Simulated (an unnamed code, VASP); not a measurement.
# Cross-check of CdTe between VASP and the unnamed code

Wanted: the spread between two codes on one cell, functional and k mesh. The structure shown is the end of the unnamed-code relaxation below.

Main program and level: unnamed code; plane waves, with VASP 6.6.1 beside it; PBEsol.

### Step 1. The starting structure

It takes space group I-4m2 (No. 119, tetragonal). The conventional cell has a = 4.646 Å, b = 4.646 Å, c = 6.295 Å, α = 90.00°, β = 90.00°, γ = 90.00°. Te has 4 Cd at 2.81 Å nearest. Nearest to Cd lie 4 Te at 2.81 Å. Farther neighbours and most contacts between anions are not listed.

### Step 2. The unnamed code: relaxation, PBEsol

The unnamed code runs on its PAW soft_1 files.

This run makes the geometry at which the two programs are then compared.

File input.yaml:

```yaml
crystal:
  lattice:
    - [4.623306675, 0.0, 0.0]
    - [0.0, 4.623306675, 0.0]
    - [0.0, 0.0, 6.2949799]
  atoms:
    - { symbol: Te, position: [0.5, 0.0, 0.75] }
    - { symbol: Te, position: [0.0, 0.5, 0.25] }
    - { symbol: Cd, position: [0.0, 0.0, 0.0] }
    - { symbol: Cd, position: [0.5, 0.5, 0.5] }
kpoints:
  mp_grid: { grid: [6, 6, 5] }
scf:
  occupations: { method: fermi_dirac, width: 0.02 }
hamiltonian:
  xc: pbesol
  pseudopotentials: { kind: paw, paw: { folder: soft_1 }, xc_functional: pbe }
basis:
  ecutwfc: 600
output:
  forces: true
  stress: true
  write_density: true
  write_potential: true
  elf: true
  volumetric_format: npy
relax:
  f_tol: 0.005
  max_steps: 70
  cell: { stress_tol: 0.02, p_target: 0, fix: [c, alpha, beta, gamma] }
```

Command:

```console
$ dft run input.yaml --threads 4 --pin off --max-ram 10240MiB --backend cpu --events-out ev --progress --plain --runs-dir out
```

Numbers of over 12 decimals in the logs are rounded to 6 here.

Output:

```text
Engine: dft, aarch64-unknown-linux-gnu
Pseudopotentials: kind: paw
Pseudopotential: Te, paw, valence charge 16, recommended cutoff 420 eV (normal), soft_1/Te.paw
Pseudopotential: Cd, paw, valence charge 20, recommended cutoff 420 eV (normal), soft_1/Cd.paw
Functional definition: PBEsol
  exchange = pbesol_x
  correlation = pbesol_c
Crystal: 4 atoms, lattice volume = 134.555 Å³
Basis set: ecut = 600 eV, 4493 PW (Γ), exchange–correlation on 80×80×108 points (8 copies of the dense FFT grid, shifted against one another)
Bands: 44, of which v1, the nominal top of the filled ones, is band 36 counted from 1 (35 counted from 0)
Symmetry: 16 space group operations
Space group: I-4m2 (ITA 119), of the structure as read, at distance tolerance 5.1e-5 Å
k-points: 30 of 180 (time reversal used)
Non-local potential: Te, projectors of the file, l = 0: 2, l = 1: 2, l = 2: 2, l = 3: 1
Non-local potential: Cd, projectors of the file, l = 0: 3, l = 1: 2, l = 2: 2, l = 3: 1
PAW form: soft (Blöchl's): semilocal exchange-correlation on the pseudo side does not see the compensation charge
PAW frozen core: Te, regenerated for the run's functional, and the local potential with it (the file was generated under x = pbe(κ = 0.804, μ = 0.219515), c = pbe(β = 0.066725))
PAW frozen core: Cd, regenerated for the run's functional, and the local potential with it (the file was generated under x = pbe(κ = 0.804, μ = 0.219515), c = pbe(β = 0.066725))
PAW one-centre angular grid: Te, 590 points (default); XC on 64 Gauss nodes
PAW one-centre angular grid: Cd, 590 points (default); XC on 64 Gauss nodes
Initial density: superposition of atomic densities (chi_scale 0.1, normalization cell, long waves kept (reshape's long-wave potential 0.00 eV rms))
Initial wavefunctions: pseudopotential atomic-orbital guess
Functional: x = pbesol(κ = 0.804, μ = 0.123457), c = pbesol(β = 0.046)
SCF iter   1: F=—  HF=-30173.060599 eV  |F-HF|=—  |Δ(HF+E_count)|=         —  Δρ=1.99e-2  dr2=3.76e-1  ethr=3.10e-3  ⟨swp⟩=9.4  Hψ=5851  notcnv=0
preconditioner: auto → Resta (q_TF=auto, 2.458 Å⁻¹)  ε∞=3.8  [insulator: Δε(μ)=0.539 eV  Ē_g=11.511 eV  σ=0.020 eV  W_gap=1.00  n_scr=36 (ndim 8)  ℏωp=19.2 eV  f_vac=0.153  D(μ)=0.00/eV (n_scr^D=0)  ε∞_Penn≈3.8]
SCF iter   2: F=—  HF=-30172.986537 eV  |F-HF|=—  |Δ(HF+E_count)|=   7.41e-2  Δρ=9.94e-3  dr2=9.93e-2  ethr=5.22e-4  ⟨swp⟩=3.8  Hψ=2730  notcnv=0  defer=86
SCF iter   3: F=—  HF=-30172.987483 eV  |F-HF|=—  |Δ(HF+E_count)|=   9.47e-4  Δρ=3.58e-3  dr2=1.39e-2  ethr=1.38e-4  ⟨swp⟩=3.0  Hψ=2228  notcnv=0  defer=86
SCF iter   4: F=—  HF=-30172.986678 eV  |F-HF|=—  |Δ(HF+E_count)|=   8.05e-4  Δρ=6.51e-4  dr2=7.90e-4  ethr=1.94e-5  ⟨swp⟩=2.0  Hψ=1921  notcnv=0  defer=86
SCF iter   5: F=—  HF=-30172.987065 eV  |F-HF|=—  |Δ(HF+E_count)|=   3.86e-4  Δρ=2.65e-4  dr2=1.57e-4  ethr=1.10e-6  ⟨swp⟩=2.8  Hψ=2252  notcnv=0  defer=86
SCF iter   6: F=—  HF=-30172.987273 eV  |F-HF|=—  |Δ(HF+E_count)|=   2.08e-4  Δρ=5.95e-5  dr2=7.08e-6  ethr=2.18e-7  ⟨swp⟩=2.0  Hψ=1774  notcnv=0  defer=86
SCF iter   7: F=—  HF=-30172.987187 eV  |F-HF|=—  |Δ(HF+E_count)|=   8.52e-5  Δρ=1.27e-5  dr2=2.14e-7  ethr=9.83e-9  ⟨swp⟩=2.0  Hψ=1774  notcnv=0  defer=86
SCF iter   8: F=-30172.987188 eV  HF=-30172.987188 eV  |F-HF|=1.99e-8  |Δ(HF+E_count)|=   6.58e-7  Δρ=2.07e-6  dr2=7.73e-9  ethr=1.39e-10  ⟨swp⟩=9.8  Hψ=8026  notcnv=0
SCF 1 converged in 8 iterations: F = -30172.987188 eV  dr2 = 7.73e-9
  greatest PAW one-centre occupation: 1.000 electrons in one spin orbital (limit 2), on the Cd atom at site 3 (counted from 0), in its partial waves of l = 0
relax step   1: F+E_penalty+E_count = -30172.98718817 eV  Δ(F+E_penalty+E_count) = +0.000e0 eV  max|allowed force component| = 2.602e-17 eV/Å  Δτ_max = 0.0000 Å  P = +0.638 GPa  Ω = 134.555 Å³  fix = [c, alpha, beta, gamma]  reactions: c +1.003 GPa  (8 SCF iters, dr2 threshold 1.00e-7 eV, accepted)
[...]
relax step   2: F+E_penalty+E_count = -30172.98860700 eV  Δ(F+E_penalty+E_count) = -1.419e-3 eV  max|allowed force component| = 1.596e-16 eV/Å  Δτ_max = 0.0000 Å  P = +0.024 GPa  Ω = 136.459 Å³  energy of the carried Pulay correction = -4.871e-5 eV  fix = [c, alpha, beta, gamma]  reactions: c +0.471 GPa  (5 SCF iters, dr2 threshold 4.00e-7 eV, accepted)
[...]
relax step   3: F+E_penalty+E_count = -30172.98899529 eV  Δ(F+E_penalty+E_count) = -3.883e-4 eV  max|allowed force component| = 3.123e-17 eV/Å  Δτ_max = 0.0000 Å  P = +0.208 GPa  Ω = 135.873 Å³  energy of the carried Pulay correction = -3.385e-5 eV  fix = [c, alpha, beta, gamma]  reactions: c +0.630 GPa  (4 SCF iters, dr2 threshold 1.00e-7 eV, accepted)
[...]
relax step   4: F+E_penalty+E_count = -30172.98902831 eV  Δ(F+E_penalty+E_count) = -3.303e-5 eV  max|allowed force component| = 1.735e-17 eV/Å  Δτ_max = 0.0000 Å  P = +0.208 GPa  Ω = 135.873 Å³  fix = [c, alpha, beta, gamma]  reactions: c +0.630 GPa  stress off target by 3.64e-3 GPa on what of the cell is left free  SCF on the basis re-selected at this cell (its energy is not comparable with the rows above)  (6 SCF iters)
basis re-selected at this cell: Δ(F+E_penalty+E_count) = -3.303e-5 eV, ΔP = -0.000 GPa vs the last step (what re-selecting the basis moved, of the pressure what is left beyond the Pulay correction that the steps carried, after the strain that the cell walked since its last selection, with what the two solves' SCF thresholds leave and, on support functions, any second-order correction that the steps lacked; it is no m [...]
SCF converged after 6 iterations
Free energy (F): -30172.989028 eV
Harris-Foulkes:  -30172.989028 eV  (|F-HF|=3.64e-12)
Internal energy: -30172.989028 eV  (E = F + TS)
E sigma→0 (E₀):  -30172.989028 eV
Fermi energy:    7.705985 eV
--- Per-component energies (eV) ---
  E_band       = -1586.426446
  E_kinetic    = 1226.887322
  E_local      = -11613.949840  (includes V_loc(G=0)·N_el)
  E_nonlocal   = 383.606116
  E_hartree    = 5461.186409
  E_xc         = -553.316791
  E_vxc        = -594.381122  (∫ρ·V_xc dr)
  E_paw        = -17249.271960  (= ΣΔE_a)
  E_vpaw       = -1910.961610  (= ΣTr[D̂ρ^β])
  E_aug_tail   = -0.000116  (compensation charges beyond the density's cutoff)
  E_ewald      = -7829.563712
  E_core_change = 1.433544  (= ΣΔE_core)
  E_smearing   = -0.000000  (= −TS)
  E_closure    = 0.000000  (closes the sum)
  Σ components = -30172.989028   (vs F -30172.989028, Δ=0.00e0)
--- Forces (eV/Å), atoms counted from 1 ---
  atom   1  Te    -0.00000000     0.00000000    -0.00000000
  atom   2  Te     0.00000000     0.00000000    -0.00000000
  atom   3  Cd    -0.00000000     0.00000000    -0.00000000
  atom   4  Cd     0.00000000     0.00000000    -0.00000000
  max |Σ_I F_I| component: 6.94e-17 eV/Å
--- Stress (GPa, compression-positive) ---
       -0.003638       0.000000      -0.000000
        0.000000      -0.003638      -0.000000
       -0.000000       0.000000       0.629836
  P = ⅓ Tr σ = 0.2075 GPa (2.075 kbar)
--- Band table (eV; the first three rows and the last of 30) ---
  k-point 0: bands = [... 32 lower, 5.3302, 7.2898, 7.2898, 7.4203, 7.9916, 9.7305, 9.7326, 11.9057, ... 4 higher]
  k-point 1: bands = [... 32 lower, 5.4735, 6.4075, 7.0256, 7.0256, 9.0406, 9.6724, 10.0808, 11.4100, ... 4 higher]
  k-point 2: bands = [... 32 lower, 5.8758, 5.8758, 6.4513, 6.4513, 9.9097, 10.0292, 10.5224, 10.7254, ... 4 higher]
  k-point 29: bands = [... 32 lower, 5.0575, 5.0575, 5.1250, 5.1250, 11.4976, 11.4976, 11.6159, 11.6159, ... 4 higher]
--- Relaxed structure (3 steps of the walk, 3 accepted, 1 SCFs on fresh bases) ---
  F+E_penalty+E_count = -30172.98902831 eV   max|allowed force component| = 1.735e-17 eV/Å   (the final SCF, on the basis selected at the relaxed cell)
  cell:  # Å, volume = 135.8731 Å³
    - [4.645896, 0, 0]
    - [0, 4.645896, 0]
    - [0, 0, 6.2949799]
  atoms:
    - { symbol: Te, position: [0.500000, 0, 0.750000] }
    - { symbol: Te, position: [0, 0.500000, 0.250000] }
    - { symbol: Cd, position: [0, 0, 0] }
    - { symbol: Cd, position: [0.500000, 0.500000, 0.500000] }
```

Together with a second run for the bands (not shown), it took 61 s on 4 threads of Arm Neoverse N1, shared host.

Reading the cycles: dr2 is the Hartree energy of the density residual (eV), the measure of convergence; HF is the Harris–Foulkes estimate of the energy, which meets the free energy F at convergence.

### Step 3. VASP: single point, PBEsol, pair 1

The same cell, functional, mesh and smearing now go to VASP, with its own data sets.

Lines of VASP's logs that name or quote its potential files are left out.

File INCAR:

```
SYSTEM = CdTe
PREC = Accurate
ENCUT = 500
EDIFF = 1E-06
NELM = 120
ISMEAR = -1
SIGMA = 0.02
LREAL = .FALSE.
ALGO = Normal
GGA = PS
NBANDS = 24
LORBIT = 11
LWAVE = .FALSE.
LCHARG = .FALSE.
ISIF = 2
LASPH = .TRUE.
GGA_COMPAT = .FALSE.
EFERMI = MIDGAP
KPAR = 2
```

File POSCAR:

```
CdTe
1.0
    4.6458960771      0.0000000000      0.0000000000
    0.0000000000      4.6458960771      0.0000000000
    0.0000000000      0.0000000000      6.2949799000
Te Cd
2 2
Direct
    0.5000000000      0.0000000000      0.7500000000
    0.0000000000      0.5000000000      0.2500000000
    0.0000000000      0.0000000000      0.0000000000
    0.5000000000      0.5000000000      0.5000000000
```

File KPOINTS:

```
Automatic mesh
0
Gamma
6 6 5
0 0 0
```

Potentials, in the order of the species: Te and Cd (PBE family, release 64).

Command:

```console
$ mpirun -np 2 vasp_std
```

Output:

```text
[banner, memory and clock lines left out]
running    2 mpi-ranks, on    1 nodes
 distrk:  each k-point on    1 cores,    2 groups
 distr:  one band on    1 cores,    1 groups

 POSCAR found type information on POSCAR TeCd
 POSCAR found :  2 types and       4 ions
|                                                                             |
|               ----> ADVICE to this user running VASP <----                  |
|                                                                             |
|     You enforced a specific xc type in the INCAR file but a different       |
|     [... a line on the potential file left out ...]
|     I HOPE YOU KNOW WHAT YOU ARE DOING!                                     |
|                                                                             |

 LDA part: xc-table for (Slater+PW92), standard interpolation
 POSCAR, INCAR and KPOINTS ok, starting setup
 FFT: planning ... GRIDC
 FFT: planning ... GRID_SOFT
 FFT: planning ... GRID
 WAVECAR not read
 entering main loop
       N       E                     dE             d eps       ncg     rms          rms(c)
DAV:   1     0.219379393802E+03    0.21938E+03   -0.16014E+04  1440   0.127E+03
DAV:   2    -0.152173200160E+01   -0.22090E+03   -0.21531E+03  1656   0.304E+02
DAV:   3    -0.113634271228E+02   -0.98417E+01   -0.98070E+01  1752   0.669E+01
DAV:   4    -0.114787142107E+02   -0.11529E+00   -0.11527E+00  1864   0.618E+00
DAV:   5    -0.114798661489E+02   -0.11519E-02   -0.11519E-02  1784   0.639E-01    0.770E+00
DAV:   6    -0.110010277669E+02    0.47884E+00   -0.11494E+00  1544   0.111E+01    0.631E+00
DAV:   7    -0.109696728813E+02    0.31355E-01   -0.33653E-01  1560   0.306E+00    0.254E+00
DAV:   8    -0.109674185979E+02    0.22543E-02   -0.27618E-02  1648   0.178E+00    0.759E-01
DAV:   9    -0.109674193540E+02   -0.75607E-06   -0.28785E-03  1672   0.559E-01    0.207E-01
DAV:  10    -0.109673623242E+02    0.57030E-04   -0.45412E-04  1568   0.205E-01    0.787E-02
DAV:  11    -0.109674125277E+02   -0.50203E-04   -0.29042E-04  1608   0.129E-01    0.518E-02
DAV:  12    -0.109674011664E+02    0.11361E-04   -0.37788E-05  1640   0.581E-02    0.355E-02
DAV:  13    -0.109674018822E+02   -0.71578E-06   -0.14369E-06  1280   0.731E-03
   1 F= -.10967402E+02 E0= -.10967402E+02  d E =-.381346E-08
```

Hardware: 2 MPI ranks of Intel Xeon Platinum 8488C (Sapphire Rapids), shared host.

From OUTCAR (step 3):

```text
ion  position               nearest neighbor table
   1  0.500  0.000  0.750-   3 2.81   4 2.81   4 2.81   3 2.81
   2  0.000  0.500  0.250-   3 2.81   4 2.81   3 2.81   4 2.81
   3  0.000  0.000  0.000-   1 2.81   2 2.81   2 2.81   1 2.81
   4  0.500  0.500  0.500-   1 2.81   2 2.81   1 2.81   2 2.81

  LATTYP: Found a simple tetragonal cell.
 ALAT       =     4.6458960771
 C/A-ratio  =     1.3549549528

 Subroutine GETGRP returns: Found  8 space group operations
 (whereof  8 operations were pure point group operations)

The static configuration has the point symmetry D_2d.

 Found     30 irreducible k-points:

   k-points           NKPTS =     30   k-points in BZ     NKDIM =     30   number of bands    NBANDS=     24

   dimension x,y,z NGX =    36 NGY =   36 NGZ =   48
   dimension x,y,z NGXF=    72 NGYF=   72 NGZF=   96

   ENCUT  =  500.0 eV  36.75 Ry    6.06 a.u.   8.47  8.47 11.48*2*pi/ulx,y,z

   NELECT =      36.0000    total number of electrons

 k-points in reciprocal lattice and weights: Automatic mesh
   0.00000000  0.00000000  0.00000000       0.006
   0.16666667  0.00000000  0.00000000       0.022
   0.33333333  0.00000000  0.00000000       0.022
   0.50000000  0.00000000  0.00000000       0.011
   0.16666667  0.16666667  0.00000000       0.022
   0.33333333  0.16666667  0.00000000       0.044
   0.50000000  0.16666667  0.00000000       0.022
   0.33333333  0.33333333  0.00000000       0.022
   0.50000000  0.33333333  0.00000000       0.022
[...]
0.50000000  0.33333333  0.40000000       0.044
   0.50000000  0.50000000  0.40000000       0.011

 average (electrostatic) potential at core
       1 -91.2469       2 -91.2469       3 -38.9582       4 -38.9582

 E-fermi :   2.5986

 k-point     1 :       0.0000    0.0000    0.0000
  band No.  band energies     occupation
    ...
     14       0.2143      2.00000
     15       0.2143      2.00000
     16       2.1805      2.00000
     17       2.1805      2.00000
     18       2.3105      2.00000
     19       2.8867      0.00000
     20       4.6091      0.00000
     21       4.6113      0.00000
     22       6.7756      0.00000
     23       6.7843      0.00000
    ...

 k-point     2 :       0.1667    0.0000    0.0000
  band No.  band energies     occupation
    ...
     14      -0.1739      2.00000
     15       0.3624      2.00000
     16       0.8813      2.00000
     17       1.9268      2.00000
     18       2.0872      2.00000
     19       3.9610      0.00000
     20       4.7327      0.00000
     21       5.5965      0.00000
     22       6.6545      0.00000
     23       6.9259      0.00000
    ...

 k-point     3 :       0.3333    0.0000    0.0000
  band No.  band energies     occupation
    ...
     14      -0.5246      2.00000
     15      -0.3694      2.00000
     16       0.7640      2.00000
     17       1.0344      2.00000
     18       1.7855      2.00000
     19       4.8233      0.00000
     20       5.0370      0.00000
     21       6.9648      0.00000
     22       7.1940      0.00000
     23       7.3341      0.00000
    ...

  Total        0.1198759      0.1198759      0.6540554      0.0000000      0.0000000      0.0000000
  in kB        1.4135439      1.4135439      7.7124392      0.0000000      0.0000000      0.0000000
  external PRESSURE =       3.5131757 kB  Pullay stress =       0.0000000 kB

  energy-cutoff  :      500.00
  volume of cell :      135.87
      direct lattice vectors                 reciprocal lattice vectors
     4.645896077  0.000000000  0.000000000     0.215243730  0.000000000  0.000000000
     0.000000000  4.645896077  0.000000000     0.000000000  0.215243730  0.000000000
     0.000000000  0.000000000  6.294979900     0.000000000  0.000000000  0.158856742

 POSITION                                       TOTAL-FORCE (eV/Angst)
 -----------------------------------------------------------------------------------
      2.32295      0.00000      4.72123        -0.000000     -0.000000      0.000000
      0.00000      2.32295      1.57374        -0.000000     -0.000000      0.000000
      0.00000      0.00000      0.00000        -0.000000     -0.000000     -0.000000
      2.32295      2.32295      3.14749         0.000000      0.000000     -0.000000
 -----------------------------------------------------------------------------------
    total drift:                                0.000000      0.000000      0.000000

  FREE ENERGIE OF THE ION-ELECTRON SYSTEM (eV)
  ---------------------------------------------------
  free  energy   TOTEN  =       -10.9674018822 eV

  energy  without entropy=      -10.9674018784  energy(sigma->0) =      -10.96740188

 total charge
# of ion       s       p       d       tot
------------------------------------------
    1        1.352   2.047   0.022   3.421
    2        1.352   2.047   0.022   3.421
    3        0.474   0.320   9.527  10.320
    4        0.474   0.320   9.527  10.320
--------------------------------------------------
tot          3.652   4.732  19.097  27.481

[... 3 further parts left out ...]
```

The run ends at a pressure of 0.35 GPa.

### Step 4. Side by side

Known differences besides the potentials themselves: the data sets hold 72 valence electrons in the unnamed code (on its PAW soft_1 files) and 36 in VASP; the cutoff is 600 eV in the unnamed code and 500 eV in VASP; the unnamed code makes its cores anew for this functional, VASP keeps those of its PBE data sets; the unnamed code's pressure holds a Pulay correction, VASP's none. Total energies have different zeros and are not compared.

The two programs side by side:

| quantity | unnamed code | VASP | difference |
| --- | --- | --- | --- |
| pressure (GPa) | 0.21 | 0.35 | -0.14 |
| gap on the k mesh (eV) | 0.571 | 0.576 | -0.005 |

A gap on the mesh is an upper bound, since the band edges may lie between its points.

### Step 5. The unnamed code: relaxation, PBEsol

This run makes the geometry at which the two programs are then compared. The cell compared in this pair holds 136.15 Å³, against 135.87 Å³ for the pair before.

The structure compared here is the end of the unnamed-code relaxation.

input.yaml, the sections that differ from step 2:

```yaml
crystal:
  lattice:
    - [4.61183445, 0.0, 0.0]
    - [0.0, 4.61183445, 0.0]
    - [0.0, 0.0, 6.3598766]
  atoms:
    - { symbol: Te, position: [0.5, 0.0, 0.75] }
    - { symbol: Te, position: [0.0, 0.5, 0.25] }
    - { symbol: Cd, position: [0.0, 0.0, 0.0] }
    - { symbol: Cd, position: [0.5, 0.5, 0.5] }
output:
  forces: true
  stress: true
# kpoints, scf, hamiltonian, basis, relax: as in step 2
```

Command:

```console
$ dft run input.yaml --threads 4 --pin off --max-ram 10240MiB --backend cpu --events-out ev --progress --plain --runs-dir out
```

Output:

```text
[...]
Crystal: 4 atoms, lattice volume = 135.268 Å³
Basis set: ecut = 600 eV, 4517 PW (Γ), exchange–correlation on 80×80×108 points (8 copies of the dense FFT grid, shifted against one another)
Bands: 44, of which v1, the nominal top of the filled ones, is band 36 counted from 1 (35 counted from 0)
Symmetry: 16 space group operations
[...]
-0.000000       0.000000       0.423323
  P = ⅓ Tr σ = 0.1401 GPa (1.401 kbar)
--- Relaxed structure (3 steps of the walk, 3 accepted, 1 SCFs on fresh bases) ---
[...]
cell:  # Å, volume = 136.1496 Å³
    - [4.626832, 0, 0]
    - [0, 4.626832, 0]
    - [0, 0, 6.3598766]
  atoms:
    - { symbol: Te, position: [0.5, 0, 0.750000] }
    - { symbol: Te, position: [0, 0.5, 0.250000] }
    - { symbol: Cd, position: [0, 0, 0] }
    - { symbol: Cd, position: [0.5, 0.5, 0.500000] }
[key lines of the parts left out:]
SCF converged after 6 iterations
Free energy (F): -30172.993643 eV
Fermi energy:    7.663450 eV
```

Together with a second run for the bands (not shown), it took 55 s on 4 threads of Arm Neoverse N1, shared host.

(Continued in part 2 of 2.)

[Lines on the potential files, build, host, timing and source positions are cut from VASP's logs without a mark.]

[Logs are printed without paths, hosts, clocks, repeated set-up lines and the standing remarks that a program may print on its own settings, such as how far it seeks lower states.]

[Hosts, paths, dates, database ids (printed as entryN), source tags and the programs' standing remarks are cut or masked in the printed files.]

[VASP runs that did not converge can be left out without a line of their own.]
